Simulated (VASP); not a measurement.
# LaIn (Pm-3m) in VASP: a series of runs, part 2 of 2

VASP 6.6.1. Earlier steps stand in the parts before.

## (6) Single point, PBEsol (30.69 Å³/atom)

This run uses another cell than the first one, of 30.69 Å³/atom.

INCAR reads:

```
SYSTEM = LaIn
PREC = Accurate ; ENCUT = 520
EDIFF = 1E-6 ; ISMEAR = 0
SIGMA = 0.05 ; LREAL = .FALSE.
LASPH = .TRUE. ; NELM = 80
ALGO = Normal ; ISIF = 2
LWAVE = .FALSE. ; LCHARG = .FALSE.
GGA = PS ; NBANDS = 19
```

KPOINTS reads:

```
regular mesh
0
G
  8 8 8
  0 0 0
```

POSCAR reads:

```
LaIn
1.0
    3.9445880634      0.0000000000      0.0000000000
    0.0000000000      3.9445880634      0.0000000000
    0.0000000000      0.0000000000      3.9445880634
La In
1 1
Direct
    0.0000000000      0.0000000000      0.0000000000
    0.5000000000      0.5000000000      0.5000000000
```

Potentials or basis: VASP PAW PBE potentials, release 64 (La, In_d).

Started as:

```sh
$ cat potpaw_PBE.64/La/POTCAR potpaw_PBE.64/In_d/POTCAR > POTCAR
$ mpirun -np 1 vasp_std > vasp.out
```

OUTCAR:

```text
SYSTEM = LaIn
   PREC = Accurate
   ENCUT = 520
   EDIFF = 1E-6
   ISMEAR = 0
   LREAL = .FALSE.
   LASPH = .TRUE.
   NELM = 80
   ISIF = 2
   GGA = PS

 ion  position               nearest neighbor table
   1  0.000  0.000  0.000-   2 3.42   2 3.42   2 3.42   2 3.42   2 3.42   2 3.42   2 3.42   2 3.42

   2  0.500  0.500  0.500-   1 3.42   1 3.42   1 3.42   1 3.42   1 3.42   1 3.42   1 3.42   1 3.42

  LATTYP: Found a simple cubic cell.
 ALAT       =     3.9445880634

  Lattice vectors:

 A1 = (   3.9445880634,   0.0000000000,   0.0000000000)
 A2 = (   0.0000000000,   3.9445880634,   0.0000000000)
 A3 = (   0.0000000000,   0.0000000000,   3.9445880634)

Analysis of symmetry for initial positions (statically):
=====================================================================
 Subroutine PRICEL returns:
 Original cell was already a primitive cell.

 Routine SETGRP: Setting up the symmetry group for a
 simple cubic supercell.

 Subroutine GETGRP returns: Found 48 space group operations
 (whereof 48 operations were pure point group operations)
 out of a pool of 48 trial point group operations.

The static configuration has the point symmetry O_h .

Analysis of symmetry for dynamics (positions and initial velocities):
=====================================================================
 Subroutine PRICEL returns:
 Original cell was already a primitive cell.

 Routine SETGRP: Setting up the symmetry group for a
 simple cubic supercell.

 Subroutine GETGRP returns: Found 48 space group operations
 (whereof 48 operations were pure point group operations)
 out of a pool of 48 trial point group operations.

The dynamic configuration has the point symmetry O_h .

 Subroutine INISYM returns: Found 48 space group operations
 (whereof 48 operations are pure point group operations),
 and found     1 'primitive' translations

----------------------------------------------------------------------------------------

                                     Primitive cell

  volume of cell :      61.3769

  direct lattice vectors                    reciprocal lattice vectors
     3.944588063  0.000000000  0.000000000     0.253511896  0.000000000  0.000000000
     0.000000000  3.944588063  0.000000000     0.000000000  0.253511896  0.000000000
     0.000000000  0.000000000  3.944588063     0.000000000  0.000000000  0.253511896

  length of vectors
     3.944588063  3.944588063  3.944588063     0.253511896  0.253511896  0.253511896

  position of ions in fractional coordinates (direct lattice)
     0.000000000  0.000000000  0.000000000
     0.500000000  0.500000000  0.500000000

  ion indices of the primitive-cell ions
   primitive index   ion index
                 1           1
                 2           2

----------------------------------------------------------------------------------------

 KPOINTS: regular mesh

Automatic generation of k-mesh.
 Grid dimensions read from file:
 generate k-points for:    8    8    8

 Generating k-lattice:

  Cartesian coordinates                     Fractional coordinates (reciprocal lattice)
     0.031688987  0.000000000  0.000000000     0.125000000  0.000000000  0.000000000
     0.000000000  0.031688987  0.000000000     0.000000000  0.125000000  0.000000000
     0.000000000  0.000000000  0.031688987     0.000000000  0.000000000  0.125000000

  Length of vectors
     0.031688987  0.031688987  0.031688987

  Shift w.r.t. Gamma in fractional coordinates (k-lattice)
     0.000000000  0.000000000  0.000000000

 Subroutine IBZKPT returns following result:
 ===========================================

 Found     35 irreducible k-points:

 Following reciprocal coordinates:
            Coordinates               Weight
  0.000000  0.000000  0.000000      1.000000
  0.125000  0.000000  0.000000      6.000000
  0.250000  0.000000  0.000000      6.000000
  0.375000  0.000000  0.000000      6.000000
  0.500000  0.000000  0.000000      3.000000
  0.125000  0.125000  0.000000     12.000000
[... 16 lines left out ...]
  0.375000  0.375000  0.125000     24.000000
  0.500000  0.375000  0.125000     24.000000
 [... further k-points ...]
   k-points           NKPTS =     35   k-points in BZ     NKDIM =     35   number of bands    NBANDS=     19
   number of dos      NEDOS =    301   number of ions     NIONS =      2
   total plane-waves  NPLWV =  27000
   dimension x,y,z NGX =    30 NGY =   30 NGZ =   30
   dimension x,y,z NGXF=    60 NGYF=   60 NGZF=   60
   ions per type =               1   1
   NGX,Y,Z   is equivalent  to a cutoff of  12.64, 12.64, 12.64 a.u.
   NGXF,Y,Z  is equivalent  to a cutoff of  25.29, 25.29, 25.29 a.u.
 SYSTEM =  LaIn
   PREC   = accura    normal or accurate (medium, high low for compatibility)
   ISTART =      0    job   : 0-new  1-cont  2-samecut
   ICHARG =      2    charge: 1-file 2-atom 10-const
   ISPIN  =      1    spin polarized calculation?
   LNONCOLLINEAR =      F non collinear calculations
   LSORBIT =      F    spin-orbit coupling
   LASPH  =      T    aspherical Exc in radial PAW
   ENCUT  =  520.0 eV  38.22 Ry    6.18 a.u.   7.33  7.33  7.33*2*pi/ulx,y,z
   NELM   =     80;   NELMIN=  2; NELMDL= -5     # of ELM steps
   EDIFF  = 0.1E-05   stopping-criterion for ELM
   LREAL  =      F    real-space projection
   EDIFFG = 0.1E-04   stopping-criterion for IOM
   NSW    =      0    number of steps for IOM
   IBRION =     -1    ionic relax: 0-MD 1-quasi-New 2-CG
   NFREE  =      0    steps in history (QN), initial steepest desc. (CG)
   ISIF   =      2    stress and relaxation
   ISYM   =      2    0-nonsym 1-usesym 2-fastsym
   POTIM  = 0.5000    time-step for ionic-motion
   TEBEG  =    0.0;   TEEND  =   0.0 temperature during run
   PSTRESS=    0.0 pullay stress
   NELECT =      24.0000    total number of electrons
   NUPDOWN=      -1.0000    fix difference up-down
   EMIN   =  10.00;   EMAX   =-10.00  energy-range for DOS
   EFERMI =   0.00;   METHOD = LEGACY
   ISMEAR =     0;   SIGMA  =   0.05  broadening in eV -4-tet -1-fermi 0-gaus
   EFERMI_NEDOS =   21; number of points for ismear=-14 and -15
   IALGO  =     38    algorithm
   IMIX   =      4    mixing-type and parameters
     AMIX     =   0.40;   BMIX     =  1.00
     AMIX_MAG =   1.60;   BMIX_MAG =  1.00
  volume/ion in A,a.u.               =      30.69       207.10
  Fermi-wavevector in a.u.,A,eV,Ry     =   1.197136  2.262260 19.498989  1.433135
  Thomas-Fermi vector in A             =   2.333059
   LORBIT       =      0    0 simple, 1 ext, 2 COOP (PROOUT), +10 PAW based schemes
   GGA     = PS    functional components
   LHFCALC =     F    Hartree Fock is set to
   AEXX    =    0.0000 exact exchange contribution
   IVDW    =     0    specifies the selected vdW correction
   LEPSILON=     F    determine dielectric tensor
   LRPA    =     F    only Hartree local field effects (RPA)
 non-spin polarized calculation
 Gauss-broadening in eV      SIGMA  =   0.05
  energy-cutoff  :      520.00
  volume of cell :       61.38
 maximum number of plane-waves:      1675
 NGX is ok and might be reduce to    30
   NGX = 15   NGY = 15   NGZ = 15

 number of electron      24.0000014 magnetization

 Free energy of the ion-electron system (eV)
  ---------------------------------------------------
  ext. energy  EPLUGINS =         0.00000000
  ---------------------------------------------------
  free energy    TOTEN  =        -9.38116106 eV

  energy without entropy =       -9.37928865  energy(sigma->0) =       -9.38022486

 E-fermi :   7.7898     XC(G=0): -10.1162

 val. band max:        7.7463782747   @ k =   0.3750   0.0000   0.0000
 cond. band min:       7.7941232343   @ k =   0.3750   0.1250   0.0000
 fundamental gap:      0.0477449596
 Fermi energy:         7.7898309921

 k-point     1 :       0.0000    0.0000    0.0000
  band No.  band energies     occupation
      1     -25.0895      2.00000
      2      -8.5719      2.00000
      3      -8.5719      2.00000
      4      -8.5719      2.00000
      5      -6.3015      2.00000
      6      -6.3015      2.00000
[... 11 lines left out ...]
     18       9.6104      0.00000
     19       9.8021      0.00000
[... 485 lines left out ...]
 k-point    24 :       0.5000    0.3750    0.1250
  band No.  band energies     occupation
      1     -25.0152      2.00000
      2      -9.0374      2.00000
      3      -8.9552      2.00000
      4      -8.5655      2.00000
      5      -6.3006      2.00000
      6      -6.2747      2.00000
[... 11 lines left out ...]
     18       9.8153      0.00000
     19       9.8979      0.00000

 [... further k-points ...]

------------------------ aborting loop because EDIFF is reached ----------------------------------------

  FORCE on cell =-STRESS in cart. coord.  units (eV):
  Direction    XX          YY          ZZ          XY          YZ          ZX
  --------------------------------------------------------------------------------------
  -------------------------------------------------------------------------------------
  Total       -0.7745958     -0.7745958     -0.7745958     -0.0000000      0.0000000     -0.0000000
  in kB      -20.2199810    -20.2199810    -20.2199810     -0.0000000      0.0000000     -0.0000000
  external PRESSURE =     -20.2199810 kB  Pullay stress =       0.0000000 kB

 VOLUME and BASIS-vectors are now :
 -----------------------------------------------------------------------------
  energy-cutoff  :      520.00
  volume of cell :       61.38
      direct lattice vectors                 reciprocal lattice vectors
     3.944588063  0.000000000  0.000000000     0.253511896  0.000000000  0.000000000
     0.000000000  3.944588063  0.000000000     0.000000000  0.253511896  0.000000000
     0.000000000  0.000000000  3.944588063     0.000000000  0.000000000  0.253511896

 POSITION                                       TOTAL-FORCE (eV/Angst)
 -----------------------------------------------------------------------------------
      0.00000      0.00000      0.00000         0.000000      0.000000      0.000000
      1.97229      1.97229      1.97229         0.000000      0.000000      0.000000
 -----------------------------------------------------------------------------------
    total drift:                                0.000000      0.000000      0.000000

  FREE ENERGIE OF THE ION-ELECTRON SYSTEM (eV)
  ---------------------------------------------------
  free  energy   TOTEN  =        -9.3811610641 eV

  energy  without entropy=       -9.3792886532  energy(sigma->0) =       -9.38022486
```

It took 24 s on 1 thread of Intel Xeon 6975P-C (Granite Rapids), shared host; peak memory 0.2 GiB.

What came out:

```
Free energy            : -9.3812 eV
Pressure               : -2.0 GPa
Band gap on the k mesh : zero (bands 12 and 13 overlap by 2.63 eV)
```

Levels at points of the mesh, in eV from the Fermi level:
| k point | band 9 | band 10 | band 11 | band 12 | band 13 | band 14 | band 15 | band 16 |
| --- | --- | --- | --- | --- | --- | --- | --- | --- |
| (0.00, 0.00, 0.00) | -14.05 | -6.96 | -0.44 | -0.44 | 1.49 | 1.49 | 1.49 | 1.82 |
| (0.50, 0.00, 0.00) | -13.99 | -4.79 | -3.09 | 0.05 | 0.57 | 0.57 | 1.55 | 1.74 |
| (0.50, 0.50, 0.00) | -13.95 | -5.16 | -0.46 | -0.46 | 0.03 | 1.55 | 1.77 | 1.77 |
| (0.50, 0.50, 0.50) | -13.95 | -3.09 | -2.40 | -2.40 | -2.40 | 1.84 | 1.84 | 1.84 |

Caveat: the PAW data sets were made with another functional, which shifts forces and pressure a little; spin-orbit coupling is left out, which moves the levels of the heavy elements.

## (7) The runs side by side

```tsv
cell	gap on the mesh (eV)	pressure (GPa)
a = 3.877 Å, 2 atoms	none	0.7
a = 3.893 Å, 2 atoms	none	0.0
a = 3.919 Å, 2 atoms	none	-1.1
a = 3.945 Å, 2 atoms	none	-2.0
```

Alike in all rows: task single point; level PBEsol; potentials or basis VASP PAW PBE potentials, release 64 (La, In_d); no spin polarisation; k mesh 8 × 8 × 8; cutoff (eV) 520; smearing gaussian 0.05 eV.

Caveats: the PAW data sets were made with another functional, which shifts forces and pressure a little; spin-orbit coupling is left out, which moves the levels of the heavy elements.

Total energies depend on the potentials used, so only differences within one code and one set of settings carry meaning.

The gap in the log of VASP goes by the Fermi energy; the results here count the filled bands.